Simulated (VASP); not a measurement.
Given:

```
CELL_PARAMETERS angstrom
     -4.33673     4.33673     1.88164
      4.33673    -4.33673     1.88164
      4.33673     4.33673    -1.88164
ATOMIC_POSITIONS crystal
  Ti 0.29228 0.00293 0.29521
  Ti 0.70772 0.99707 0.70479
  Ti 0.00293 0.70772 0.71065
  Ti 0.99707 0.29228 0.28935
  O  0.49889 0.15086 0.64975
  O  0.50111 0.84914 0.35025
  O  0.15086 0.50111 0.65197
  O  0.84914 0.49889 0.34803
  O  0.16149 0.84035 0.00184
  O  0.83851 0.15965 0.99816
  O  0.84035 0.83851 0.67885
  O  0.15965 0.16149 0.32115
```

Method: PBEsol GGA, VASP's PBE PAW potentials (set 64) (plane waves; VASP). Run with 520 eV cut-off, 7×7×7 Γ-centred mesh, tetrahedra with Blöchl corrections, potentials Ti_sv O.

Question: Tabulate the total density of states (states/eV per cell) against energy (eV; zero at the valence-band maximum or, without a gap, the Fermi level).

Answer: 
```json
[
 {"E (eV)": "-9.91", "DOS (states/eV)": "0.00"},
 {"E (eV)": "-9.70", "DOS (states/eV)": "0.00"},
 {"E (eV)": "-9.37", "DOS (states/eV)": "0.00"},
 {"E (eV)": "-9.15", "DOS (states/eV)": "0.00"},
 {"E (eV)": "-8.93", "DOS (states/eV)": "0.00"},
 {"E (eV)": "-8.61", "DOS (states/eV)": "0.00"},
 {"E (eV)": "-8.39", "DOS (states/eV)": "0.00"},
 {"E (eV)": "-8.17", "DOS (states/eV)": "0.00"},
 {"E (eV)": "-7.85", "DOS (states/eV)": "0.00"},
 {"E (eV)": "-7.63", "DOS (states/eV)": "0.00"},
 {"E (eV)": "-7.41", "DOS (states/eV)": "0.00"},
 {"E (eV)": "-7.08", "DOS (states/eV)": "0.00"},
 {"E (eV)": "-6.87", "DOS (states/eV)": "0.00"},
 {"E (eV)": "-6.65", "DOS (states/eV)": "0.00"},
 {"E (eV)": "-6.32", "DOS (states/eV)": "0.00"},
 {"E (eV)": "-6.10", "DOS (states/eV)": "0.00"},
 {"E (eV)": "-5.89", "DOS (states/eV)": "0.00"},
 {"E (eV)": "-5.56", "DOS (states/eV)": "0.00"},
 {"E (eV)": "-5.34", "DOS (states/eV)": "0.00"},
 {"E (eV)": "-5.12", "DOS (states/eV)": "1.15"},
 {"E (eV)": "-4.80", "DOS (states/eV)": "3.36"},
 {"E (eV)": "-4.58", "DOS (states/eV)": "11.2"},
 {"E (eV)": "-4.36", "DOS (states/eV)": "10.6"},
 {"E (eV)": "-4.04", "DOS (states/eV)": "12.6"},
 {"E (eV)": "-3.82", "DOS (states/eV)": "9.61"},
 {"E (eV)": "-3.60", "DOS (states/eV)": "12.4"},
 {"E (eV)": "-3.27", "DOS (states/eV)": "11.1"},
 {"E (eV)": "-3.06", "DOS (states/eV)": "11.9"},
 {"E (eV)": "-2.84", "DOS (states/eV)": "8.83"},
 {"E (eV)": "-2.51", "DOS (states/eV)": "9.81"},
 {"E (eV)": "-2.29", "DOS (states/eV)": "10.1"},
 {"E (eV)": "-1.97", "DOS (states/eV)": "9.21"},
 {"E (eV)": "-1.75", "DOS (states/eV)": "11.7"},
 {"E (eV)": "-1.53", "DOS (states/eV)": "15.1"},
 {"E (eV)": "-1.21", "DOS (states/eV)": "11.0"},
 {"E (eV)": "-0.99", "DOS (states/eV)": "9.13"},
 {"E (eV)": "-0.77", "DOS (states/eV)": "8.78"},
 {"E (eV)": "-0.44", "DOS (states/eV)": "6.05"},
 {"E (eV)": "-0.23", "DOS (states/eV)": "3.44"},
 {"E (eV)": "-0.01", "DOS (states/eV)": "0.25"},
 {"E (eV)": "0.32", "DOS (states/eV)": "0.00"},
 {"E (eV)": "0.54", "DOS (states/eV)": "0.00"},
 {"E (eV)": "0.75", "DOS (states/eV)": "0.00"},
 {"E (eV)": "1.08", "DOS (states/eV)": "0.00"},
 {"E (eV)": "1.30", "DOS (states/eV)": "0.00"},
 {"E (eV)": "1.52", "DOS (states/eV)": "0.00"},
 {"E (eV)": "1.84", "DOS (states/eV)": "0.22"},
 {"E (eV)": "2.06", "DOS (states/eV)": "0.54"},
 {"E (eV)": "2.28", "DOS (states/eV)": "0.98"},
 {"E (eV)": "2.61", "DOS (states/eV)": "2.34"},
 {"E (eV)": "2.82", "DOS (states/eV)": "9.07"},
 {"E (eV)": "3.04", "DOS (states/eV)": "8.17"},
 {"E (eV)": "3.37", "DOS (states/eV)": "9.65"}
]
```
The table stops at 3.37 eV because the run held too few empty bands to give the full density higher up. Within 2 eV below the valence-band maximum the largest weight inside VASP's projection spheres is O p.

The structure comes from a computed database's TiO2 entry (I4/m); how it stands against other phases isn't given here. It was relaxed first.
